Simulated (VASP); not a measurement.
Here is the system:

```yaml
crystal:
  lattice:
    - [5.63061, 0.00000, 0.00000]
    - [0.00000, 5.63061, 0.00000]
    - [0.00000, 0.00000, 5.63061]
  atoms:
    - { symbol: Ru, position: [0.00061, 0.49566, 0.51051] }
    - { symbol: Ru, position: [0.49650, 0.49961, 0.00898] }
    - { symbol: Ru, position: [0.51278, 0.00374, 0.50562] }
    - { symbol: Ru, position: [0.00302, 0.00309, 0.99289] }
    - { symbol: S, position: [0.38340, 0.10553, 0.88205] }
    - { symbol: S, position: [0.62527, 0.88535, 0.10619] }
    - { symbol: S, position: [0.10420, 0.89205, 0.37949] }
    - { symbol: S, position: [0.87533, 0.10943, 0.61100] }
    - { symbol: S, position: [0.88721, 0.38985, 0.11040] }
    - { symbol: S, position: [0.10113, 0.61441, 0.89280] }
    - { symbol: S, position: [0.61574, 0.61303, 0.61878] }
    - { symbol: S, position: [0.39481, 0.38824, 0.38128] }
```

Calculation: PBE GGA, VASP's PBE PAW potentials (set 64) (plane waves; VASP). Settings: 300 eV cut-off, 3×3×3 Γ-centred mesh, Gaussian smearing of 0.050 eV, potentials Ru_pv S.

At this cut-off the stress carries a Pulay error, which pulls relaxed volumes low.

Question: What does the run give for the energy per atom (σ→0), pressure, largest force?

Answer: 
```yaml
energy per atom (σ→0): -6.346 eV/atom
pressure: 1.86 GPa
largest_force: 0.03711 Ha/bohr
```

Total energies compare only between runs with the same potentials, cut-off and functional.

The structure comes from a computed database's RuS2 entry; how it stands against other phases isn't given here. The cell was not relaxed at this level, atoms are displaced from their ideal sites.
